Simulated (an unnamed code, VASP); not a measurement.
# Ta2NO2: VASP beside the unnamed code, part 2 of 2

One calculation is typed for both programs; each brings its own data sets. How far apart do they land? The cell is taken from a series of runs on this material, whose earlier steps may have relaxed, scaled, displaced or heated it; both programs get it as it stands.

VASP 6.6.1 and the unnamed code.

So far. Step 3 (VASP: single point, PBEsol, pair 1): The run ends at a pressure of 0.28 GPa, with forces up to 0.35 eV/Å.

**5. What the set-up changes**

Further runs change the set-up of one program: the unnamed code's method, potentials or start, or VASP's data sets, cutoff or form of LDA. The table gives that difference for each run.

| run | r.m.s. force difference (meV/Å) |
| --- | --- |
| as above | 24 |
| VASP with the data sets N, Ta_sv_GW and O | 12 |

**6. VASP: single point, PBEsol, pair 2**

A single point takes one fixed geometry, so differences don't come from the geometry; what else differs is listed under the comparison.

The input, INCAR:

```
SYSTEM = Ta2NO2
PREC = Accurate
ENCUT = 520
EDIFF = 1E-06
NELM = 120
ISMEAR = 1
SIGMA = 0.15
LREAL = .FALSE.
ALGO = Normal
GGA = PS
NBANDS = 49
LASPH = .TRUE.
LORBIT = 11
LWAVE = .FALSE.
LCHARG = .FALSE.
ISIF = 2
LDIPOL = .TRUE.
IDIPOL = 3
DIPOL = 0.5 0.5 0.307
LVHAR = .TRUE.
GGA_COMPAT = .FALSE.
NELMDL = -8
KPAR = 2
```

The input, POSCAR:

```
Ta2NO2
1.0
    3.1019748692      0.0000000000      0.0000000000
    0.0000000000      5.3727780773      0.0000000000
    0.0000000000      0.0000000000     32.6000000000
N Ta O
2 4 4
Direct
    0.5000000000      0.5254218623      0.3076910669
    0.0000000000      0.9745781377      0.3058058657
    0.0000000000      0.3201203305      0.3403780478
    0.5000000000      0.8465463362      0.3457216024
    0.5000000000      0.1798796695      0.2731188848
    0.0000000000      0.6534536638      0.2677753303
    0.5000000000      0.1634586749      0.3775380011
    0.0000000000      0.6698746584      0.3747534032
    0.0000000000      0.3365413251      0.2359589315
    0.5000000000      0.8301253416      0.2387435294
```

The input, KPOINTS:

```
Automatic mesh
0
Gamma
12 8 1
0 0 0
```

Potentials, in the order of the species: N, Ta_pv and O (PBE family, release 64).

Started as:

```bash
mpirun -np 2 vasp_std
```

Numbers of over 12 decimals in the logs are rounded to 6 here.

Output:

```text
[banner, memory and clock lines left out]
running    2 mpi-ranks, on    1 nodes
[...]
[... a notice as in an earlier step ...]

 LDA part: xc-table for (Slater+PW92), standard interpolation
 POSCAR, INCAR and KPOINTS ok, starting setup
[...]
entering main loop
       N       E                     dE             d eps       ncg     rms          rms(c)
DAV:   1     0.730819141449E+03    0.73082E+03   -0.38861E+04  4262   0.129E+03
DAV:   2    -0.278441054879E+02   -0.75866E+03   -0.74193E+03  4705   0.326E+02
DAV:   3    -0.118427151509E+03   -0.90583E+02   -0.89265E+02  4057   0.113E+02
DAV:   4    -0.121829339208E+03   -0.34022E+01   -0.33734E+01  4452   0.231E+01
[...]
DAV:  26    -0.107353184099E+03   -0.40090E-05   -0.18496E-07  2395   0.853E-04    0.134E-04
DAV:  27    -0.107353185134E+03   -0.10350E-05   -0.63973E-08  2410   0.578E-04    0.659E-05
DAV:  28    -0.107353186097E+03   -0.96264E-06   -0.56175E-08  2324   0.437E-04
   1 F= -.10735319E+03 E0= -.10735294E+03  d E =-.745808E-03
```

Parts of OUTCAR (step 6):

```text
  Total       -0.2688668      3.4016802      1.6864780      0.0000000      2.2970150      0.0000000
  in kB       -0.7928534     10.0311169      4.9732064      0.0000000      6.7736013      0.0000000
  external PRESSURE =       4.7371566 kB  Pullay stress =       0.0000000 kB

 POSITION                                       TOTAL-FORCE (eV/Angst)
 -----------------------------------------------------------------------------------
      1.55099      2.82298     10.03073         0.000000     -0.442041     -0.081977
      0.00000      5.23619      9.96927         0.000000      0.442041      0.081977
      0.00000      1.71994     11.09632         0.000000      1.079657      0.534492
      1.55099      4.54831     11.27052         0.000000      0.264624      0.371899
      1.55099      0.96645      8.90368         0.000000     -1.079657     -0.534492
      0.00000      3.51086      8.72948         0.000000     -0.264624     -0.371899
      1.55099      0.87823     12.30774         0.000000     -0.006573     -0.134273
      0.00000      3.59909     12.21696         0.000000     -0.154331      0.077229
      0.00000      1.80816      7.69226         0.000000      0.006573      0.134273
      1.55099      4.46008      7.78304         0.000000      0.154331     -0.077229
 -----------------------------------------------------------------------------------
    total drift:                                0.000000     -0.000001      0.000017

  FREE ENERGIE OF THE ION-ELECTRON SYSTEM (eV)
  ---------------------------------------------------
  free  energy   TOTEN  =      -107.3531860970 eV

  energy  without entropy=     -107.3524402887  energy(sigma->0) =     -107.35293749

[... 2 parts as in an earlier step ...]

[... 1 further part left out ...]
[key lines of the parts left out:]
E-fermi :  -2.7059
```

The run ends at a pressure of 0.47 GPa, with forces up to 1.2 eV/Å.

**7. The unnamed code: single point, PBEsol, pair 2**

The same cell, functional, mesh and smearing now go to the unnamed code, which takes its cutoff from its data sets.

The cell is taken from a series of runs on this material, whose earlier steps may have relaxed, scaled, displaced or heated it; both programs get it as it stands.

The input, input.yaml:

```yaml
crystal:
  lattice:
    - [3.1019748692, 0.0, 0.0]
    - [0.0, 5.3727780773, 0.0]
    - [0.0, 0.0, 32.6]
  atoms:
    - { symbol: "N", position: [0.5, 0.5254218623, 0.3076910669] }
    - { symbol: "N", position: [0.0, -0.0254218623, 0.3058058657] }
    - { symbol: Ta, position: [0.0, 0.3201203305, 0.3403780478] }
    - { symbol: Ta, position: [0.5, 0.8465463362, 0.3457216023] }
    - { symbol: Ta, position: [0.5, 0.1798796695, 0.2731188848] }
    - { symbol: Ta, position: [1.0, 0.6534536638, 0.2677753302] }
    - { symbol: O, position: [0.5, 0.1634586749, 0.3775380011] }
    - { symbol: O, position: [1.0, 0.6698746584, 0.3747534032] }
    - { symbol: O, position: [0.0, 0.3365413251, 0.2359589315] }
    - { symbol: O, position: [0.5, 0.8301253416, 0.2387435294] }
  periodic: [true, true, false]
kpoints:
  mp_grid: { grid: [12, 8, 1] }
hamiltonian:
  xc: pbesol
scf:
  occupations: { method: methfessel_paxton, width: 0.15 }
output:
  forces: true
  stress: true
  eigenvalues: true
  write_density: true
  write_potential: true
  elf: true
  volumetric_format: npy
```

Started as:

```bash
dft run input.yaml --threads 8 --pin off --max-ram 14336MiB --backend cpu --events-out ev --progress --plain --runs-dir out
```

Output:

```text
[...]
Crystal: 10 atoms, lattice volume = 543.319 Å³
Basis set: ecut = 420 eV, 10647 PW (Γ), exchange–correlation on 48×72×450 points (8 copies of the dense FFT grid, shifted against one another)
Bands: 53, of which v1, the nominal top of the filled ones, is band 43 counted from 1 (42 counted from 0)
Symmetry: 4 space group operations
[...]
k-points: 35 of 96
[...]
k-point 0: bands = [... 39 lower, -9.0306, -7.5289, -6.4090, -6.3163, -5.5152, -3.8826, -3.8270, -3.8030, ... 6 higher]
  k-point 1: bands = [... 39 lower, -9.1430, -7.5228, -6.3466, -6.1733, -5.5501, -3.8890, -3.8079, -3.7383, ... 6 higher]
  k-point 2: bands = [... 39 lower, -8.9592, -7.4935, -6.3874, -5.8250, -5.4809, -3.9175, -3.8315, -3.8182, ... 6 higher]
  k-point 34: bands = [... 39 lower, -9.4323, -7.5193, -7.5193, -4.2019, -4.2019, -3.3274, -3.3274, -3.0731, ... 6 higher]
[key lines of the parts left out:]
SCF converged after 8 iterations
Free energy (F): -42235.372586 eV
Fermi energy:    -5.140828 eV
P = ½ c Tr σ = 0.7296 N/m
```

Run time: 18 s. Hardware: 8 threads of Arm Neoverse V1, shared host; peak memory 2.1 GiB.

**8. Comparison**

What differs besides the data sets and the points named for the pairs above, as far as they apply: the data sets hold 86 valence electrons in the unnamed code (on its default PAW (the set named soft_2) files) and 78 in VASP. Total energies have different zeros and are not compared.

Forces (eV/Å; atoms numbered as in POSCAR):

| atom | unnamed code x, y, z | VASP x, y, z |
| --- | --- | --- |
| N1 | 0.000, -0.437, -0.091 | 0.000, -0.442, -0.082 |
| N2 | 0.000, 0.437, 0.091 | 0.000, 0.442, 0.082 |
| Ta3 | 0.000, 1.067, 0.517 | 0.000, 1.080, 0.534 |
| Ta4 | 0.000, 0.284, 0.385 | 0.000, 0.265, 0.372 |
| Ta5 | 0.000, -1.067, -0.517 | 0.000, -1.080, -0.534 |
| Ta6 | 0.000, -0.284, -0.385 | 0.000, -0.265, -0.372 |
| O7 | 0.000, -0.048, -0.210 | 0.000, -0.007, -0.134 |
| O8 | 0.000, -0.127, 0.021 | 0.000, -0.154, 0.077 |
| O9 | 0.000, 0.048, 0.210 | 0.000, 0.007, 0.134 |
| O10 | 0.000, 0.127, -0.021 | 0.000, 0.154, -0.077 |

The forces differ by 29 meV/Å r.m.s., which is 8.1 % of the r.m.s. force of 0.357 eV/Å (both taken over all components). Where the cell holds vacuum, a pressure given here is an average over it and none of the material.

**9. VASP: single point, PBEsol, pair 3**

A single point takes one fixed geometry, so differences don't come from the geometry; what else differs is listed under the comparison.

INCAR is that of step 6.

The input, POSCAR:

```
Ta2NO2
1.0
    3.1019748692      0.0000000000      0.0000000000
    0.0000000000      5.3727780773      0.0000000000
    0.0000000000      0.0000000000     32.6000000000
N Ta O
2 4 4
Direct
    0.5000000000      0.5399486408      0.3082296958
    0.0000000000      0.9600513592      0.3052672368
    0.0000000000      0.3125700431      0.3388513180
    0.5000000000      0.8540966236      0.3472483322
    0.5000000000      0.1874299569      0.2746456147
    0.0000000000      0.6459033764      0.2662486004
    0.5000000000      0.1616255368      0.3783336005
    0.0000000000      0.6717077965      0.3739578038
    0.0000000000      0.3383744632      0.2351633322
    0.5000000000      0.8282922035      0.2395391288
```

KPOINTS is that of step 6.

Started as:

```bash
mpirun -np 2 vasp_std
```

Output:

```text
[... set-up lines as in an earlier step ...]
 entering main loop
       N       E                     dE             d eps       ncg     rms          rms(c)
DAV:   1     0.731553449027E+03    0.73155E+03   -0.38871E+04  4278   0.129E+03
DAV:   2    -0.270575981745E+02   -0.75861E+03   -0.74170E+03  4690   0.326E+02
DAV:   3    -0.117798826139E+03   -0.90741E+02   -0.89485E+02  4054   0.113E+02
DAV:   4    -0.121206694924E+03   -0.34079E+01   -0.33811E+01  4420   0.231E+01
[...]
DAV:  26    -0.106914600642E+03   -0.46660E-05   -0.18433E-07  2564   0.955E-04    0.100E-04
DAV:  27    -0.106914602730E+03   -0.20873E-05   -0.10468E-07  2524   0.661E-04    0.888E-05
DAV:  28    -0.106914603666E+03   -0.93607E-06   -0.54066E-08  2545   0.476E-04
   1 F= -.10691460E+03 E0= -.10691543E+03  d E =0.248163E-02
```

From OUTCAR (step 9):

```text
  Total       -0.8740640      7.3409780      3.8399740      0.0000000      4.4333778      0.0000000
  in kB       -2.5775021     21.6475987     11.3235887      0.0000000     13.0734600      0.0000000
  external PRESSURE =      10.1312285 kB  Pullay stress =       0.0000000 kB

 POSITION                                       TOTAL-FORCE (eV/Angst)
 -----------------------------------------------------------------------------------
      1.55099      2.90102     10.04829         0.000000     -1.774269     -0.473036
      0.00000      5.15814      9.95171         0.000000      1.774269      0.473036
      0.00000      1.67937     11.04655         0.000000      2.789158      1.691795
      1.55099      4.58887     11.32030         0.000000     -0.455848     -0.008355
      1.55099      1.00702      8.95345         0.000000     -2.789158     -1.691795
      0.00000      3.47030      8.67970         0.000000      0.455848      0.008355
      1.55099      0.86838     12.33368         0.000000      0.335821     -0.169414
      0.00000      3.60894     12.19102         0.000000     -0.365014      0.297739
      0.00000      1.81801      7.66632         0.000000     -0.335821      0.169414
      1.55099      4.45023      7.80898         0.000000      0.365014     -0.297739
 -----------------------------------------------------------------------------------
    total drift:                                0.000000     -0.000000      0.000106

  FREE ENERGIE OF THE ION-ELECTRON SYSTEM (eV)
  ---------------------------------------------------
  free  energy   TOTEN  =      -106.9146036657 eV

  energy  without entropy=     -106.9170852978  energy(sigma->0) =     -106.91543088

[... 2 parts as in an earlier step ...]

[... 1 further part left out ...]
[key lines of the parts left out:]
E-fermi :  -2.6457
```

The run ends at a pressure of 1.01 GPa, with forces up to 3.3 eV/Å.

**10. The unnamed code: single point, PBEsol, pair 3**

The same cell, functional, mesh and smearing now go to the unnamed code, which takes its cutoff from its data sets.

The cell is taken from a series of runs on this material, whose earlier steps may have relaxed, scaled, displaced or heated it; both programs get it as it stands.

The input, input.yaml:

```yaml
crystal:
  lattice:
    - [3.1019748692, 0.0, 0.0]
    - [0.0, 5.3727780773, 0.0]
    - [0.0, 0.0, 32.6]
  atoms:
    - { symbol: "N", position: [0.5, 0.5399486408, 0.3082296958] }
    - { symbol: "N", position: [0.0, -0.0399486408, 0.3052672368] }
    - { symbol: Ta, position: [0.0, 0.3125700431, 0.3388513179] }
    - { symbol: Ta, position: [0.5, 0.8540966236, 0.3472483322] }
    - { symbol: Ta, position: [0.5, 0.1874299569, 0.2746456146] }
    - { symbol: Ta, position: [1.0, 0.6459033764, 0.2662486004] }
    - { symbol: O, position: [0.5, 0.1616255368, 0.3783336004] }
    - { symbol: O, position: [1.0, 0.6717077965, 0.3739578038] }
    - { symbol: O, position: [0.0, 0.3383744632, 0.2351633321] }
    - { symbol: O, position: [0.5, 0.8282922035, 0.2395391288] }
  periodic: [true, true, false]
kpoints:
  mp_grid: { grid: [12, 8, 1] }
hamiltonian:
  xc: pbesol
scf:
  occupations: { method: methfessel_paxton, width: 0.15 }
output:
  forces: true
  stress: true
  eigenvalues: true
```

Started as:

```bash
dft run input.yaml --threads 8 --pin off --max-ram 14336MiB --backend cpu --events-out ev --progress --plain --runs-dir out
```

Output:

```text
[...]
Crystal: 10 atoms, lattice volume = 543.319 Å³
Basis set: ecut = 420 eV, 10647 PW (Γ), exchange–correlation on 48×72×450 points (8 copies of the dense FFT grid, shifted against one another)
Bands: 53, of which v1, the nominal top of the filled ones, is band 43 counted from 1 (42 counted from 0)
Symmetry: 4 space group operations
[...]
k-points: 35 of 96
[...]
k-point 0: bands = [... 39 lower, -8.8893, -7.4915, -6.3091, -6.1266, -5.3554, -3.8804, -3.7153, -3.6605, ... 6 higher]
  k-point 1: bands = [... 39 lower, -8.9638, -7.4922, -6.2207, -6.0257, -5.4180, -3.8856, -3.7164, -3.6779, ... 6 higher]
  k-point 2: bands = [... 39 lower, -8.8630, -7.4899, -6.1326, -5.7652, -5.4705, -4.0320, -3.7609, -3.6722, ... 6 higher]
  k-point 34: bands = [... 39 lower, -9.3128, -7.4606, -7.4606, -4.2166, -4.2166, -3.2606, -3.2606, -2.7613, ... 6 higher]
[key lines of the parts left out:]
SCF converged after 9 iterations
Free energy (F): -42234.942123 eV
Fermi energy:    -5.051033 eV
P = ½ c Tr σ = 2.2798 N/m
```

Run time: 14 s. Hardware: 8 threads of Arm Neoverse V1, shared host; peak memory 2.1 GiB.

**11. Side by side**

What differs besides the data sets and the points named for the pairs above, as far as they apply: the data sets hold 86 valence electrons in the unnamed code (on its default PAW (the set named soft_2) files) and 78 in VASP. Total energies have different zeros and are not compared.

Forces (eV/Å; atoms numbered as in POSCAR):

| atom | unnamed code x, y, z | VASP x, y, z |
| --- | --- | --- |
| N1 | 0.000, -1.777, -0.485 | 0.000, -1.774, -0.473 |
| N2 | 0.000, 1.777, 0.485 | 0.000, 1.774, 0.473 |
| Ta3 | 0.000, 2.774, 1.671 | 0.000, 2.789, 1.692 |
| Ta4 | 0.000, -0.412, 0.028 | 0.000, -0.456, -0.008 |
| Ta5 | 0.000, -2.774, -1.671 | 0.000, -2.789, -1.692 |
| Ta6 | 0.000, 0.412, -0.028 | 0.000, 0.456, 0.008 |
| O7 | 0.000, 0.258, -0.265 | 0.000, 0.336, -0.169 |
| O8 | 0.000, -0.324, 0.240 | 0.000, -0.365, 0.298 |
| O9 | 0.000, -0.258, 0.265 | 0.000, -0.336, 0.169 |
| O10 | 0.000, 0.324, -0.240 | 0.000, 0.365, -0.298 |

The forces differ by 40 meV/Å r.m.s., which is 4.1 % of the r.m.s. force of 0.986 eV/Å (both taken over all components). Where the cell holds vacuum, a pressure given here is an average over it and none of the material.

**12. Outcome**

- r.m.s. force difference (single point, PBEsol, pair 1): 24 meV/Å
- r.m.s. force difference (single point, PBEsol, pair 2): 8.1 % of the r.m.s. force
- r.m.s. force difference (single point, PBEsol, pair 3): 4.1 % of the r.m.s. force

In words: The r.m.s. force difference is 8.1 % of the r.m.s. force (single point, PBEsol, pair 2), beyond the 3 % picked in this series as the mark of a large difference. The data sets hold unlike numbers of valence electrons (86 in the unnamed code and 78 in VASP), so part of the differences may come from the potentials. Single point, PBEsol, pair 1, VASP with the data sets N, Ta_sv_GW and O: r.m.s. force difference goes from 24 to 12 meV/Å. What causes the difference of the single point, PBEsol, pair 2 pair stays open here. What causes the difference of the single point, PBEsol, pair 3 pair stays open here. How closely two codes agree says nothing of how well the functional describes the real material.

[Lines on the potential files, build, host, timing and source positions are cut from VASP's logs without a mark.]

[Logs are printed without paths, hosts, clocks, repeated set-up lines and the standing remarks that a program may print on its own settings, such as how far it seeks lower states.]

[Hosts, paths, dates, database ids (printed as entryN), source tags and the programs' standing remarks are cut or masked in the printed files.]

[VASP runs that did not converge can be left out without a line of their own.]
